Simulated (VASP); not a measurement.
All values below come from PBE GGA with D3 dispersion (Becke-Johnson damping), VASP's PBE PAW potentials (set 64) (plane waves; VASP).

VASP ran on this input.

File POSCAR:
```
MgSe
5.4207140
  0.0000000000   0.5000000410   0.5000000410
  0.5000000410   0.0000000000   0.5000000410
  0.5000000410   0.5000000410   0.0000000000
Mg Se
1 1
Cartesian
  0.0000000000   0.0000000000   0.0000000000
  0.5000000410   0.5000000410   0.5000000410
```

INCAR:
```
! general
SYSTEM  = MgSe
PREC    = Accurate
ENCUT   = 520   ! plane-wave cut-off (eV)
LREAL   = .False.
LASPH   = .True.
ICHARG  = 11   ! fixed density

! electronic loop
EDIFF   = 1E-7   ! SCF stop (eV)
NELM    = 100   ! most electronic steps
ALGO    = Normal   ! blocked Davidson
LMAXMIX = 4

! smearing
ISMEAR  = 0   ! Gaussian
SIGMA   = 0.05

! functional
GGA     = PE
IVDW    = 12

! output
LWAVE   = .False.
LCHARG  = .False.
LORBIT  = 11   ! lm-projected
```

**KPOINTS**
```
k-points along high-symmetry lines
15
Line-mode
Reciprocal
  0.000000   0.000000   0.000000 ! GAMMA
  0.500000  -0.000000   0.500000 ! X

  0.500000  -0.000000   0.500000 ! X
  0.625000   0.250000   0.625000 ! U

  0.375000   0.375000   0.750000 ! K
  0.000000   0.000000   0.000000 ! GAMMA

  0.000000   0.000000   0.000000 ! GAMMA
  0.500000   0.500000   0.500000 ! L

  0.500000   0.500000   0.500000 ! L
  0.500000   0.250000   0.750000 ! W

  0.500000   0.250000   0.750000 ! W
  0.500000  -0.000000   0.500000 ! X
```

POTCAR, in this order: Mg Se (PBE.64 set). Program: vasp_std. Read from the step before: CHGCAR.

What VASP printed:

File OSZICAR:
```
       N       E                     dE             d eps       ncg     rms          rms(c)
DAV:   1     0.224535925694E+02    0.22454E+02   -0.35446E+03  1448   0.795E+02
DAV:   2    -0.549856376031E+01   -0.27952E+02   -0.26561E+02  1944   0.941E+01
DAV:   3    -0.636219243835E+01   -0.86363E+00   -0.86363E+00  1704   0.228E+01
DAV:   4    -0.636521849004E+01   -0.30261E-02   -0.30261E-02  2312   0.151E+00
DAV:   5    -0.636522349953E+01   -0.50095E-05   -0.50094E-05  1800   0.380E-02
DAV:   6    -0.636522351864E+01   -0.19110E-07   -0.19043E-07  2344   0.197E-03
   1 F= -.71244353E+01 E0= -.71244353E+01  d E =-.700162E-11
```

### OUTCAR
```
 val. band max:        3.3710860143   @ k =   0.0000   0.0000   0.0000

 cond. band min:       5.2015436130   @ k =   0.5000   0.0000   0.5000



 k-point     1 :       0.0000    0.0000    0.0000
  band No.  band energies     occupation
      1      -9.6676      2.00000
      2       3.3711      2.00000
      3       3.3711      2.00000
      4       3.3711      2.00000
      5       6.0828      0.00000
      6      10.7760      0.00000
      7      10.7760      0.00000
      8      10.7760      0.00000

 k-point     2 :       0.0357    0.0000    0.0357
  band No.  band energies     occupation
      1      -9.6524      2.00000
      2       3.2258      2.00000
      3       3.3376      2.00000
      4       3.3376      2.00000
      5       6.2481      0.00000
      6      10.6609      0.00000
      7      10.8388      0.00000
      8      10.8388      0.00000

 k-point     3 :       0.0714    0.0000    0.0714
  band No.  band energies     occupation
      1      -9.6071      2.00000
      2       2.8684      2.00000
      3       3.2415      2.00000
      4       3.2415      2.00000
      5       6.6614      0.00000
      6      10.3667      0.00000
      7      11.0213      0.00000
      8      11.0213      0.00000

 k-point     4 :       0.1071    0.0000    0.1071
  band No.  band energies     occupation
      1      -9.5330      2.00000
      2       2.4170      2.00000
      3       3.0948      2.00000
      4       3.0948      2.00000
      5       7.1875      0.00000
      6       9.9828      0.00000
      7      11.3074      0.00000
      8      11.3078      0.00000

 k-point     5 :       0.1429    0.0000    0.1429
  band No.  band energies     occupation
      1      -9.4320      2.00000
      2       1.9387      2.00000
      3       2.9130      2.00000
      4       2.9130      2.00000
      5       7.7071      0.00000
      6       9.5722      0.00000
      7      10.6771      0.00000
      8      11.6750      0.00000
...
```

The density is held fixed in this step, so its total energy and stress have no physical meaning.

The compound is MgSe in the rock salt structure. It was relaxed first.
